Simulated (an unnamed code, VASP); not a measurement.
# Cross-check of SnO2 between VASP and the unnamed code, part 2 of 2

One calculation is typed for both programs; each brings its own data sets. How far apart do they land? The cell is taken from a series of runs on this material, whose earlier steps may have relaxed, scaled, displaced or heated it; both programs get it as it stands.

VASP 6.6.1 and the unnamed code.

So far: Starting point; the unnamed code: zone-centre phonons, PBE, pair 1; VASP: zone-centre phonons, PBE, pair 1.

## (3) VASP: zone-centre phonons, PBE, pair 1 (continued)

Level of this step: PBE; plane waves and PAW (Sn_d, O) (VASP).

Numbers of over 12 decimals in the logs are rounded to 6 here.

OUTCAR, selected parts (step 3):

```text
ion  position               nearest neighbor table
   1  0.333  0.665  0.348-   2 2.18   3 2.18   2 2.19   2 2.19   3 2.19   3 2.19
   2  0.667  0.334  0.391-   1 2.18   1 2.19   1 2.19
   3  0.667  0.334  0.306-   1 2.18   1 2.19   1 2.19

  LATTYP: Found a base centered orthorhombic cell.
 ALAT       =     3.1634545417
 B/A-ratio  =     1.6980890270
 C/A-ratio  =     9.0723604913

 Subroutine GETGRP returns: Found  4 space group operations
 (whereof  2 operations were pure point group operations)

The static configuration has the point symmetry C_1h.
 The point group associated with its full space group is C_2v.

 Found     43 irreducible k-points:

   k-points           NKPTS =     43   k-points in BZ     NKDIM =     43   number of bands    NBANDS=     19

   dimension x,y,z NGX =    28 NGY =   28 NGZ =  240
   dimension x,y,z NGXF=    56 NGYF=   56 NGZF=  480

   ENCUT  =  600.0 eV  44.10 Ry    6.64 a.u.   6.32  6.23 57.32*2*pi/ulx,y,z

   NELECT =      26.0000    total number of electrons

 k-points in reciprocal lattice and weights: Automatic mesh
   0.00000000  0.00000000  0.00000000       0.007
   0.08333333  0.00000000  0.00000000       0.028
   0.16666667  0.00000000  0.00000000       0.028
   0.25000000 -0.00000000  0.00000000       0.028
   0.33333333  0.00000000  0.00000000       0.028
   0.41666667  0.00000000  0.00000000       0.028
   0.50000000 -0.00000000  0.00000000       0.014
   0.00000000  0.08333333  0.00000000       0.014
   0.08333333  0.08333333  0.00000000       0.028
[...]
0.16666667  0.41666667  0.00000000       0.014
   0.00000000  0.50000000  0.00000000       0.007

 average (electrostatic) potential at core
       1-112.4427       2 -80.3023       3 -80.3023

  Total       -1.4035619     -0.3625357      0.0829645     -0.0000000      0.0000000      0.0000000
  in kB       -9.2216067     -2.3819124      0.5450886     -0.0000000      0.0000000      0.0000000
  external PRESSURE =      -3.6861435 kB  Pullay stress =       0.0000000 kB

  energy-cutoff  :      600.00
  volume of cell :      243.86
      direct lattice vectors                 reciprocal lattice vectors
     3.163454542  0.000000000  0.000000000     0.316110122  0.186156389  0.000000000
    -1.581727271  2.685913722  0.000000000     0.000000000  0.372312778  0.000000000
     0.000000000  0.000000000 28.700000000     0.000000000  0.000000000  0.034843206

 POSITION                                       TOTAL-FORCE (eV/Angst)
 -----------------------------------------------------------------------------------
     -0.00000      1.78644     10.00000        -0.000000     -0.005717      0.000000
      1.58173      0.89739     11.22773         0.000000      0.002858      0.065836
      1.58173      0.89739      8.77227         0.000000      0.002858     -0.065836
 -----------------------------------------------------------------------------------
    total drift:                                0.000001      0.000869     -0.000075

 Eigenvectors and eigenvalues of the dynamical matrix
 ----------------------------------------------------

   1 f  =   18.515736 THz   116.337799 2PiTHz  617.618468 cm-1    76.574896 meV
             X         Y         Z           dx          dy          dz
     -0.000000  1.786440 10.000000     0.000000    0.007102   -0.000000
      1.581727  0.897389 11.227735    -0.000000   -0.009413   -0.707026
      1.581727  0.897389  8.772265    -0.000000   -0.009413    0.707026

   2 f  =   14.921771 THz    93.756251 2PiTHz  497.736698 cm-1    61.711458 meV
             X         Y         Z           dx          dy          dz
     -0.000000  1.786440 10.000000     0.000000    0.000000    0.460573
      1.581727  0.897389 11.227735    -0.000000   -0.012320   -0.627523
      1.581727  0.897389  8.772265     0.000000    0.012320   -0.627523

   3 f  =    9.638002 THz    60.557352 2PiTHz  321.489140 cm-1    39.859555 meV
             X         Y         Z           dx          dy          dz
     -0.000000  1.786440 10.000000    -0.000000   -0.460752    0.000000
      1.581727  0.897389 11.227735     0.000000    0.627487   -0.010669
      1.581727  0.897389  8.772265     0.000000    0.627487    0.010669

   4 f  =    9.371604 THz    58.883522 2PiTHz  312.603049 cm-1    38.757821 meV
             X         Y         Z           dx          dy          dz
     -0.000000  1.786440 10.000000     0.460104   -0.000000    0.000000
      1.581727  0.897389 11.227735    -0.627815    0.000000   -0.000000
      1.581727  0.897389  8.772265    -0.627815    0.000000    0.000000

   5 f  =    0.005766 THz     0.036232 2PiTHz    0.192349 cm-1     0.023848 meV
             X         Y         Z           dx          dy          dz
     -0.000000  1.786440 10.000000     0.000000    0.000000    0.887562
      1.581727  0.897389 11.227735     0.000000   -0.001802    0.325750
      1.581727  0.897389  8.772265     0.000000    0.001802    0.325750

   6 f/i=    0.003133 THz     0.019682 2PiTHz    0.104490 cm-1     0.012955 meV
             X         Y         Z           dx          dy          dz
     -0.000000  1.786440 10.000000     0.000000    0.887500   -0.000000
      1.581727  0.897389 11.227735     0.000000    0.325840    0.000119
      1.581727  0.897389  8.772265     0.000000    0.325840   -0.000119

   7 f/i=    0.007250 THz     0.045554 2PiTHz    0.241836 cm-1     0.029984 meV
             X         Y         Z           dx          dy          dz
     -0.000000  1.786440 10.000000     0.887865   -0.000000   -0.000000
      1.581727  0.897389 11.227735     0.325343   -0.000000   -0.000000
      1.581727  0.897389  8.772265     0.325343   -0.000000   -0.000000

   8 f/i=    2.467378 THz    15.502991 2PiTHz   82.302857 cm-1    10.204249 meV
             X         Y         Z           dx          dy          dz
     -0.000000  1.786440 10.000000     0.000000    0.000000    0.010288
      1.581727  0.897389 11.227735    -0.000000    0.706997   -0.010105
      1.581727  0.897389  8.772265     0.000000   -0.706997   -0.010105

   9 f/i=    3.622578 THz    22.761331 2PiTHz  120.836207 cm-1    14.981773 meV
             X         Y         Z           dx          dy          dz
     -0.000000  1.786440 10.000000    -0.000000   -0.000000   -0.000000
      1.581727  0.897389 11.227735    -0.707107   -0.000000    0.000000
      1.581727  0.897389  8.772265     0.707107    0.000000    0.000000

 ELASTIC MODULI CONTR FROM IONIC RELAXATION (kBar)
 Direction    XX          YY          ZZ          XY          YZ          ZX
 --------------------------------------------------------------------------------
 XX          -6.6825      0.5475    -41.7634     -0.0000     -0.0000     -0.0000
 YY           0.5475    -15.1640    -49.0018     -0.0000      0.0000     -0.0000
 ZZ         -41.7634    -49.0018   -442.7771     -0.0000     -0.0000     -0.0000
 XY          -0.0000     -0.0000     -0.0000     -3.4342     -0.0000     -0.0000
 YZ          -0.0000      0.0000     -0.0000     -0.0000     -0.0788     -0.0000
 ZX          -0.0000     -0.0000     -0.0000     -0.0000     -0.0000      0.0000
 --------------------------------------------------------------------------------
```

## (4) Comparison

Known differences besides the potentials themselves: fixed occupations in the unnamed code, narrow Gaussian smearing in VASP; the unnamed code cuts the interaction across the vacuum, VASP repeats the sheet without a dipole correction; the cutoff is 420 eV in the unnamed code and 600 eV in VASP. Total energies have different zeros and are not compared.

The two programs side by side:

```
                                              quantity  unnamed   VASP  difference
optical mode 1 (imaginary, printed as negative) (cm⁻¹)  -132.3  -120.8       -11.5
optical mode 2 (imaginary, printed as negative) (cm⁻¹)   -97.7   -82.3       -15.4
                                 optical mode 3 (cm⁻¹)   307.4   312.6     -1.67 %
                                 optical mode 4 (cm⁻¹)   316.3   321.5     -1.61 %
                                 optical mode 5 (cm⁻¹)   499.0   497.7     +0.26 %
                                 optical mode 6 (cm⁻¹)   617.1   617.6     -0.08 %
```

Modes are paired by rising frequency, not by their patterns, so a pair may set unlike modes beside each other; they are those without the splitting of longitudinal modes. Where the cell holds vacuum, a pressure given here is an average over it and none of the material.

## (5) VASP: zone-centre phonons, PBE, pair 2

Second derivatives magnify differences that forces hide, and they need a tight electronic threshold.

INCAR

```
SYSTEM = SnO2
PREC = Accurate
ENCUT = 600
EDIFF = 1E-08
NELM = 120
ISMEAR = 0
SIGMA = 0.01
LREAL = .FALSE.
ALGO = Normal
GGA = PE
NBANDS = 19
LORBIT = 11
LWAVE = .FALSE.
LCHARG = .FALSE.
ISIF = 2
IBRION = 8
LASPH = .TRUE.
GGA_COMPAT = .FALSE.
EFERMI = MIDGAP
NELMDL = -8
KPAR = 2
```

POSCAR

```
SnO2
1.0
    3.1014260212      0.0000000000      0.0000000000
   -1.5507130106      2.7396319968      0.0000000000
    0.0000000000      0.0000000000     28.7000000000
Sn O
1 2
Direct
    0.3340194245      0.6680388490      0.3484320557
    0.6663236210      0.3326472421      0.3912104699
    0.6663236210      0.3326472421      0.3056536416
```

KPOINTS

```
Automatic mesh
0
Gamma
12 12 1
0 0 0
```

Potentials, in the order of the species: Sn_d and O (PBE family, release 64).

Run with:

```
mpirun -np 2 vasp_std
```

What it wrote:

```text
[... set-up lines as in an earlier step ...]
 entering main loop
       N       E                     dE             d eps       ncg     rms          rms(c)
DAV:   1     0.247827749721E+03    0.24783E+03   -0.12306E+04  1858   0.125E+03
DAV:   2     0.169930715026E+02   -0.23083E+03   -0.22208E+03  2252   0.282E+02
DAV:   3    -0.186264180714E+02   -0.35619E+02   -0.35231E+02  1952   0.132E+02
DAV:   4    -0.197014703904E+02   -0.10751E+01   -0.10742E+01  2335   0.279E+01
[...]
DAV:  27    -0.167205797389E+02   -0.23246E-07    0.53807E-11  1632   0.882E-05    0.592E-06
DAV:  28    -0.167205797495E+02   -0.10572E-07    0.68005E-11  1574   0.671E-05    0.530E-06
DAV:  29    -0.167205797538E+02   -0.43710E-08    0.12349E-10  1416   0.407E-05
   1 F= -.16720580E+02 E0= -.16720580E+02  d E =0.000000E+00
 Linear response reoptimize wavefunctions to high precision
DAV:   1    -0.167205797541E+02   -0.21782E-09    0.13570E-10  1555   0.296E-05
DAV:   2    -0.167205797541E+02   -0.70941E-10    0.13419E-10  1299   0.138E-05
 Linear response DOF=           6
 Linear response progress:
[...]
RMM:  12    -0.357786883016E+00   -0.21022E-06   -0.42334E-08  3334   0.937E-05    0.708E-06
RMM:  13    -0.357786827013E+00    0.56003E-07    0.11297E-08  3361   0.388E-05    0.128E-06
RMM:  14    -0.357786824348E+00    0.26647E-08   -0.29255E-09  3385   0.166E-05    0.995E-07
 first order change of Fermi-energy  -0.30870E-01
 force on displaced ion       2 direction 2 :  -0.000  -1.842   0.229
 Linear response progress:
  Degree of freedom:   6/  6
       N       E                     dE             d eps       ncg     rms          rms(c)
RMM:   1    -0.410707405562E+00   -0.41071E+00    0.22721E-01  3294   0.402E+00
RMM:   2    -0.399742041299E+00    0.10965E-01   -0.13191E-02  2893   0.830E-01    0.206E-01
RMM:   3    -0.400147909139E+00   -0.40587E-03   -0.23106E-03  3000   0.327E-01    0.851E-02
RMM:   4    -0.400533258941E+00   -0.38535E-03   -0.24837E-04  3001   0.125E-01    0.707E-02
[...]
RMM:  18    -0.400884307222E+00    0.55467E-07   -0.54750E-08  3185   0.612E-05    0.221E-06
RMM:  19    -0.400884281465E+00    0.25757E-07    0.46549E-08  3305   0.302E-05    0.818E-07
RMM:  20    -0.400884277837E+00    0.36281E-08    0.20637E-09  3273   0.121E-05    0.533E-07
 first order change of Fermi-energy  -0.87077E+00
 force on displaced ion       2 direction 3 :  -0.000   0.211 -16.959
 Linear response finished
```

Parts of OUTCAR (step 5):

```text
  Total       -0.3389678     -1.4253613      0.0829300      0.0000000      0.0000000      0.0000000
  in kB       -2.2270681     -9.3648318      0.5448620      0.0000000      0.0000000      0.0000000
  external PRESSURE =      -3.6823460 kB  Pullay stress =       0.0000000 kB

 POSITION                                       TOTAL-FORCE (eV/Angst)
 -----------------------------------------------------------------------------------
      0.00000      1.83018     10.00000         0.000000      0.006877      0.000000
      1.55071      0.91133     11.22774        -0.000000     -0.003438      0.065843
      1.55071      0.91133      8.77226        -0.000000     -0.003438     -0.065843
 -----------------------------------------------------------------------------------
    total drift:                                0.000001     -0.000365     -0.000082

[... 1 part as in an earlier step ...]

[... 1 further part left out ...]
```

## (6) the unnamed code: zone-centre phonons, PBE, pair 2

The same cell, functional and mesh now go to the unnamed code, which takes its cutoff from its data sets.

The cell is taken from a series of runs on this material, whose earlier steps may have relaxed, scaled, displaced or heated it; both programs get it as it stands.

input.yaml

```yaml
crystal:
  lattice:
    - [3.1014260212, 0.0, 0.0]
    - [-1.5507130106, 2.7396319968, 0.0]
    - [0.0, 0.0, 28.7]
  atoms:
    - { symbol: Sn, position: [0.3340194245, 0.668038849, 0.3484320557] }
    - { symbol: O, position: [0.666323621, 0.3326472421, 0.3912104699] }
    - { symbol: O, position: [0.666323621, 0.3326472421, 0.3056536416] }
  periodic: [true, true, false]
kpoints:
  mp_grid: { grid: [12, 12, 1] }
hamiltonian:
  xc: pbe
  pseudopotentials: { kind: paw, paw: { folder: soft_1 } }
scf:
  occupations: { method: fixed }
output:
  eigenvalues: true
phonons:
  method: dfpt
```

Run with:

```
dft run input.yaml --threads 4 --pin off --max-ram 16384MiB --backend cpu --events-out ev --progress --plain --runs-dir out
```

What it wrote:

```text
[...]
Crystal: 3 atoms, lattice volume = 243.857 Å³
Basis set: ecut = 420 eV, 4727 PW (Γ), exchange–correlation on 48×48×384 points (8 copies of the dense FFT grid, shifted against one another)
Bands: 17, of which v1, the nominal top of the filled ones, is band 13 counted from 1 (12 counted from 0)
Symmetry: 4 space group operations
[...]
k-point 2: bands = [... 9 lower, -10.1401, -10.0934, -9.2438, -8.8744, -6.6926, -1.7640, -0.3613, 0.2265]
  k-point 42: bands = [... 9 lower, -11.5927, -11.4239, -9.9515, -8.4418, -4.4799, -3.2335, 0.8262, 1.2051]
[...]
ASR residual: 1.578e-4 → 0.000e0 eV/Å²; symmetrization residual: 1.345e-5 eV/Å²
[...]
ASR residual per site (eV/Å²): 1.58e-4 1.82e-5 2.03e-5
  Γ frequencies (cm⁻¹): -132.55 -97.31 0.00 0.00 0.00 307.31 316.39 499.01 617.09
[...]
[key lines of the parts left out:]
SCF converged after 10 iterations
Free energy (F): -7157.137286 eV
Fermi energy:    -8.380453 eV
```

Wall time 49 s (4 threads of Arm Neoverse V1, shared host); peak memory 0.97 GiB.

## (7) Comparison

Both answers:

```
                                              quantity  unnamed   VASP  difference
optical mode 1 (imaginary, printed as negative) (cm⁻¹)  -132.6  -120.3       -12.3
optical mode 2 (imaginary, printed as negative) (cm⁻¹)   -97.3   -83.0       -14.3
                                 optical mode 3 (cm⁻¹)   307.3   312.4     -1.63 %
                                 optical mode 4 (cm⁻¹)   316.4   321.4     -1.56 %
                                 optical mode 5 (cm⁻¹)   499.0   497.7     +0.26 %
                                 optical mode 6 (cm⁻¹)   617.1   617.6     -0.08 %
```

Modes are paired by rising frequency, not by their patterns, so a pair may set unlike modes beside each other; they are those without the splitting of longitudinal modes. Where the cell holds vacuum, a pressure given here is an average over it and none of the material.

## (8) What came out

- r.m.s. difference of the optical zone-centre modes, each program's sorted by frequency (zone-centre phonons, PBE, pair 1): 8.4 cm⁻¹
- difference in optical mode 3 (zone-centre phonons, PBE, pair 1): -1.7 %
- r.m.s. difference of the optical zone-centre modes, each program's sorted by frequency (zone-centre phonons, PBE, pair 2): 8.2 cm⁻¹
- difference in optical mode 3 (zone-centre phonons, PBE, pair 2): -1.6 %

The r.m.s. difference of the optical zone-centre modes, each program's sorted by frequency is 8.4 cm⁻¹ (zone-centre phonons, PBE, pair 1). Among the rows given in per cent, the largest difference of the zone-centre phonons, PBE, pair 1 pair is in optical mode 3, -1.7 %. What causes the difference of the zone-centre phonons, PBE, pair 1 pair stays open here. Among the rows given in per cent, the largest difference of the zone-centre phonons, PBE, pair 2 pair is in optical mode 3, -1.6 %. What causes the difference of the zone-centre phonons, PBE, pair 2 pair stays open here. Such differences can come from data sets, numerical settings and the points named under the comparisons, not from the functional's error against experiment.

[Lines on the potential files, build, host, timing and source positions are cut from VASP's logs without a mark.]

[Logs are printed without paths, hosts, clocks, repeated set-up lines and the standing remarks that a program may print on its own settings, such as how far it seeks lower states.]

[Hosts, paths, dates, database ids (printed as entryN), source tags and the programs' standing remarks are cut or masked in the printed files.]

[VASP runs that did not converge can be left out without a line of their own.]
